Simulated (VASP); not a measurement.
Level of theory: PBE GGA, VASP's PBE PAW potentials (set 64) (plane waves; VASP 6.6.1).

The input files of a VASP run:

INCAR:
```
SYSTEM = IrO2
PREC = Accurate
ENCUT = 620
EDIFF = 1E-6
NELM = 100
ALGO = Normal
LREAL = .FALSE.
LASPH = .TRUE.
ISMEAR = 1
SIGMA = 0.1
GGA = PE
LMAXMIX = 6
LWAVE = .FALSE.
LCHARG = .FALSE.
IBRION = 2
ISIF = 3
NSW = 40
EDIFFG = -0.02
PSTRESS = 450
```

**POSCAR**
```
IrO2
1.0
  4.3692531259   0.0000000000   0.0000000000
  0.0000000000   4.3692531259   0.0000000000
  0.0000000000   0.0000000000   3.1400769886
Ir O
2 4
Cartesian
  0.0000000000   0.0000000000   0.0000000000
  2.1846265630   2.1846265630   1.5700384943
  1.3536658757   1.3536658757   0.0000000000
  3.5382924386   0.8309606873   1.5700384943
  0.8309606873   3.5382924386   1.5700384943
  3.0155872502   3.0155872502   0.0000000000
```

### KPOINTS
```
Automatic mesh
0
Gamma
7 7 10
0 0 0
```

POTCAR, in this order: Ir O (PBE.64 set). Program: vasp_std.

The resulting files:

OUTCAR:
```
 ion  position               nearest neighbor table
   1  0.000  0.000  0.000-   3 1.91   6 1.91   5 1.96   4 1.96   4 1.96   5 1.96
   2  0.500  0.500  0.500-   4 1.91   5 1.91   3 1.96   6 1.96   3 1.96   6 1.96
   3  0.310  0.310  0.000-   1 1.91   2 1.96   2 1.96
   4  0.810  0.190  0.500-   2 1.91   1 1.96   1 1.96
   5  0.190  0.810  0.500-   2 1.91   1 1.96   1 1.96
   6  0.690  0.690  0.000-   1 1.91   2 1.96   2 1.96
  LATTYP: Found a simple tetragonal cell.
 ALAT       =     4.3692531259
 C/A-ratio  =     0.7186759151
 Subroutine PRICEL returns:
 Original cell was already a primitive cell.
 Subroutine GETGRP returns: Found 16 space group operations
The static configuration has the point symmetry D_2h.
 The point group associated with its full space group is D_4h.
The dynamic configuration has the point symmetry D_2h.
 Subroutine INISYM returns: Found 16 space group operations
 Subroutine IBZKPT returns following result:
 Found     60 irreducible k-points:

 Following reciprocal coordinates:
            Coordinates               Weight
  0.000000  0.000000  0.000000      1.000000
  0.142857  0.000000  0.000000      4.000000
  0.285714  0.000000  0.000000      4.000000
  0.428571  0.000000  0.000000      4.000000
  0.142857  0.142857  0.000000      4.000000
  0.285714  0.142857  0.000000      8.000000
  0.428571  0.142857  0.000000      8.000000
  0.285714  0.285714  0.000000      4.000000
  0.428571  0.285714  0.000000      8.000000
  0.428571  0.428571  0.000000      4.000000
  0.000000  0.000000  0.100000      2.000000
  0.142857  0.000000  0.100000      8.000000
  0.285714  0.000000  0.100000      8.000000
  0.428571  0.000000  0.100000      8.000000
  0.142857  0.142857  0.100000      8.000000
  0.285714  0.142857  0.100000     16.000000
  0.428571  0.142857  0.100000     16.000000
  0.285714  0.285714  0.100000      8.000000
...
```

File OSZICAR:
```
...
DAV:   6    -0.423268102789E+02    0.72319E+01   -0.47057E+01  4527   0.626E+01    0.253E+01
DAV:   7    -0.418799372523E+02    0.44687E+00   -0.48666E+00  4578   0.268E+01    0.170E+01
DAV:   8    -0.417675000785E+02    0.11244E+00   -0.40796E-01  4764   0.734E+00    0.680E-01
DAV:   9    -0.417653602951E+02    0.21398E-02   -0.29896E-02  3618   0.126E+00    0.239E-01
DAV:  10    -0.417650174304E+02    0.34286E-03   -0.34822E-03  3901   0.764E-01    0.164E-01
DAV:  11    -0.417650165452E+02    0.88525E-06   -0.76903E-04  4621   0.252E-01    0.749E-02
DAV:  12    -0.417650000590E+02    0.16486E-04   -0.11142E-04  4086   0.927E-02    0.138E-02
DAV:  13    -0.417650016355E+02   -0.15765E-05   -0.81661E-06  3435   0.232E-02    0.573E-03
DAV:  14    -0.417650013810E+02    0.25446E-06   -0.35702E-07  1961   0.561E-03
   1 F= -.24928314E+02 E0= -.24928220E+02  d E =-.249283E+02
       N       E                     dE             d eps       ncg     rms          rms(c)
DAV:   1    -0.420821904674E+02   -0.31719E+00   -0.12662E+02  3017   0.115E+02    0.321E+01
DAV:   2    -0.392064206587E+02    0.28758E+01   -0.66518E+00  3021   0.194E+01    0.167E+01
DAV:   3    -0.386609186034E+02    0.54550E+00   -0.27259E+00  3674   0.162E+01    0.312E+00
DAV:   4    -0.386487539801E+02    0.12165E-01   -0.83222E-02  3480   0.238E+00    0.139E+00
DAV:   5    -0.386469446319E+02    0.18093E-02   -0.56802E-03  3620   0.594E-01    0.218E-01
DAV:   6    -0.386471413006E+02   -0.19667E-03   -0.51287E-04  3896   0.160E-01    0.409E-02
DAV:   7    -0.386471663672E+02   -0.25067E-04   -0.11723E-05  3839   0.328E-02    0.267E-02
DAV:   8    -0.386471731659E+02   -0.67987E-05   -0.32645E-06  2712   0.138E-02    0.408E-03
DAV:   9    -0.386471732789E+02   -0.11303E-06   -0.33864E-07  1804   0.649E-03
   2 F= -.23988071E+02 E0= -.23988091E+02  d E =0.940244E+00
       N       E                     dE             d eps       ncg     rms          rms(c)
DAV:   1    -0.432977963344E+02   -0.46506E+01   -0.72157E+01  3117   0.851E+01    0.207E+01
DAV:   2    -0.416469153910E+02    0.16509E+01   -0.36133E+00  3035   0.142E+01    0.131E+01
DAV:   3    -0.413378505113E+02    0.30906E+00   -0.15861E+00  3738   0.116E+01    0.363E+00
DAV:   4    -0.413306774710E+02    0.71730E-02   -0.82257E-02  3474   0.225E+00    0.162E+00
DAV:   5    -0.413290812375E+02    0.15962E-02   -0.11690E-02  3656   0.647E-01    0.236E-01
DAV:   6    -0.413288779618E+02    0.20328E-03   -0.12277E-03  3780   0.309E-01    0.619E-02
DAV:   7    -0.413288973333E+02   -0.19371E-04   -0.61818E-05  3745   0.748E-02    0.139E-02
DAV:   8    -0.413288973114E+02    0.21911E-07   -0.88465E-06  3369   0.205E-02
   3 F= -.25023493E+02 E0= -.25023424E+02  d E =-.951786E-01
       N       E                     dE             d eps       ncg     rms          rms(c)
DAV:   1    -0.413080824250E+02    0.20815E-01   -0.11243E-02  3039   0.107E+00    0.250E-01
DAV:   2    -0.413078173135E+02    0.26511E-03   -0.61537E-04  3062   0.184E-01    0.144E-01
DAV:   3    -0.413077723000E+02    0.45013E-04   -0.24087E-04  3834   0.150E-01    0.376E-02
DAV:   4    -0.413077720858E+02    0.21417E-06   -0.80356E-06  3370   0.243E-02
   4 F= -.25023679E+02 E0= -.25023611E+02  d E =-.953643E-01
       N       E                     dE             d eps       ncg     rms          rms(c)
DAV:   1    -0.412969053201E+02    0.10867E-01   -0.29575E-03  3016   0.550E-01    0.127E-01
DAV:   2    -0.412968369755E+02    0.68345E-04   -0.15794E-04  3061   0.940E-02    0.723E-02
DAV:   3    -0.412968259604E+02    0.11015E-04   -0.63900E-05  3804   0.754E-02    0.191E-02
DAV:   4    -0.412968260833E+02   -0.12292E-06   -0.22495E-06  1902   0.128E-02
   5 F= -.25023659E+02 E0= -.25023592E+02  d E =-.953450E-01
       N       E                     dE             d eps       ncg     rms          rms(c)
DAV:   1    -0.412775300413E+02    0.19296E-01   -0.11772E+00  3000   0.860E+00    0.102E+00
DAV:   2    -0.412690063393E+02    0.85237E-02   -0.36638E-02  4008   0.179E+00    0.659E-01
DAV:   3    -0.412649225441E+02    0.40838E-02   -0.77115E-03  3949   0.725E-01    0.221E-01
DAV:   4    -0.412647954873E+02    0.12706E-03   -0.10896E-03  3719   0.257E-01    0.725E-02
DAV:   5    -0.412647851450E+02    0.10342E-04   -0.62875E-05  3843   0.743E-02    0.127E-02
DAV:   6    -0.412647854079E+02   -0.26293E-06   -0.56918E-06  3219   0.178E-02
   6 F= -.25024716E+02 E0= -.25024443E+02  d E =-.105652E-02
       N       E                     dE             d eps       ncg     rms          rms(c)
DAV:   1    -0.412841123418E+02   -0.19327E-01   -0.23284E-01  3000   0.383E+00    0.456E-01
DAV:   2    -0.412824316491E+02    0.16807E-02   -0.72099E-03  4012   0.799E-01    0.294E-01
DAV:   3    -0.412816268016E+02    0.80485E-03   -0.15158E-03  3949   0.319E-01    0.994E-02
DAV:   4    -0.412815981141E+02    0.28687E-04   -0.21211E-04  3801   0.115E-01    0.340E-02
DAV:   5    -0.412815953071E+02    0.28070E-05   -0.13066E-05  3841   0.353E-02    0.590E-03
DAV:   6    -0.412815952480E+02    0.59047E-07   -0.98152E-07  1699   0.836E-03
   7 F= -.25026657E+02 E0= -.25026470E+02  d E =-.299772E-02
       N       E                     dE             d eps       ncg     rms          rms(c)
DAV:   1    -0.413052407992E+02   -0.23645E-01   -0.75246E-01  3000   0.687E+00    0.445E-01
DAV:   2    -0.413052399370E+02    0.86214E-06   -0.15422E-02  3963   0.112E+00    0.401E-01
DAV:   3    -0.413048699318E+02    0.37001E-03   -0.41436E-04  3835   0.170E-01    0.216E-01
DAV:   4    -0.413047466568E+02    0.12327E-03   -0.18115E-04  3827   0.113E-01    0.315E-02
DAV:   5    -0.413047465103E+02    0.14655E-06   -0.12966E-05  3464   0.346E-02    0.790E-03
DAV:   6    -0.413047465007E+02    0.95356E-08   -0.41028E-07  1604   0.756E-03
   8 F= -.25028297E+02 E0= -.25028123E+02  d E =-.164014E-02
       N       E                     dE             d eps       ncg     rms          rms(c)
DAV:   1    -0.413016371652E+02    0.31093E-02   -0.16405E-02  3000   0.102E+00    0.650E-02
DAV:   2    -0.413016381559E+02   -0.99077E-06   -0.33646E-04  3974   0.166E-01    0.591E-02
DAV:   3    -0.413016306269E+02    0.75291E-05   -0.86082E-06  3600   0.252E-02    0.320E-02
DAV:   4    -0.413016282895E+02    0.23373E-05   -0.38868E-06  2685   0.167E-02    0.424E-03
DAV:   5    -0.413016283693E+02   -0.79775E-07   -0.38871E-07  1514   0.653E-03
   9 F= -.25028347E+02 E0= -.25028170E+02  d E =-.169018E-02
       N       E                     dE             d eps       ncg     rms          rms(c)
DAV:   1    -0.412500866503E+02    0.51542E-01   -0.13116E-01  3001   0.334E+00    0.575E-01
DAV:   2    -0.412484805836E+02    0.16061E-02   -0.51786E-03  3246   0.551E-01    0.342E-01
DAV:   3    -0.412481576027E+02    0.32298E-03   -0.15609E-03  3680   0.390E-01    0.991E-02
DAV:   4    -0.412481553476E+02    0.22550E-05   -0.47974E-05  3703   0.617E-02    0.487E-02
DAV:   5    -0.412481565011E+02   -0.11534E-05   -0.42564E-06  3002   0.174E-02    0.355E-03
DAV:   6    -0.412481568837E+02   -0.38269E-06   -0.42042E-07  1642   0.637E-03
  10 F= -.25028018E+02 E0= -.25027863E+02  d E =0.329396E-03
       N       E                     dE             d eps       ncg     rms          rms(c)
DAV:   1    -0.412840869107E+02   -0.35930E-01   -0.55795E-02  3001   0.218E+00    0.374E-01
DAV:   2    -0.412833965821E+02    0.69033E-03   -0.21894E-03  3244   0.359E-01    0.223E-01
DAV:   3    -0.412832519229E+02    0.14466E-03   -0.66824E-04  3662   0.254E-01    0.653E-02
DAV:   4    -0.412832489042E+02    0.30187E-05   -0.21033E-05  3665   0.404E-02    0.318E-02
DAV:   5    -0.412832468597E+02    0.20445E-05   -0.15926E-06  1882   0.111E-02    0.318E-03
DAV:   6    -0.412832467679E+02    0.91816E-07   -0.40141E-07  1538   0.763E-03
  11 F= -.25028477E+02 E0= -.25028307E+02  d E =-.129399E-03
```

**OUTCAR**
```
------------------------ aborting loop because EDIFF is reached ----------------------------------------
  FORCE on cell =-STRESS in cart. coord.  units (eV):
  Direction    XX          YY          ZZ          XY          YZ          ZX
  --------------------------------------------------------------------------------------
  Total       16.2366326     16.2366326     16.2955833      0.0000000      0.0000000      0.0000000
  in kB      449.4978772    449.4978772    451.1298786      0.0000000      0.0000000      0.0000000
  external PRESSURE =       0.0418777 kB  Pullay stress =     450.0000000 kB
  volume of cell :       57.87
      direct lattice vectors                 reciprocal lattice vectors
     4.304565663  0.000000000  0.000000000     0.232311475  0.000000000  0.000000000
    -0.000000000  4.304565663  0.000000000    -0.000000000  0.232311475  0.000000000
     0.000000000  0.000000000  3.123346928     0.000000000  0.000000000  0.320169364
  FREE ENERGIE OF THE ION-ELECTRON SYSTEM (eV)
  ---------------------------------------------------
  free  energy   TOTEN  =       -41.2832467679 eV

  energy  without entropy=      -41.2827383604  energy(sigma->0) =      -41.28307730
  enthalpy is  TOTEN    =       -25.0284766487 eV   P V=       16.2547701192

 reached required accuracy - stopping structural energy minimisation
```
(Selected blocks of OUTCAR.)

File CONTCAR:
```
IrO2
   1.00000000000000
     4.3045656626852127    0.0000000000000000    0.0000000000000000
    -0.0000000000000000    4.3045656626852127    0.0000000000000000
     0.0000000000000000    0.0000000000000000    3.1233469282300912
  Ir              O
     2     4
Direct
     0.0000000000000000    0.0000000000000000    0.0000000000000000
     0.5000000000000000    0.5000000000000000    0.5000000000000000
     0.3106013385808003    0.3106013385808003    0.0000000000000000
     0.8106013385808002    0.1893986614191996    0.5000000000000000
     0.1893986614191996    0.8106013385808002    0.5000000000000000
     0.6893986614191998    0.6893986614191998    0.0000000000000000
```

Energy and stress use the plane-wave basis of the starting cell.

The compound is IrO2 in the rutile structure. This run relaxes it under an external pressure of 45 GPa. Symmetry was kept, so distortions that lower it aren't found.
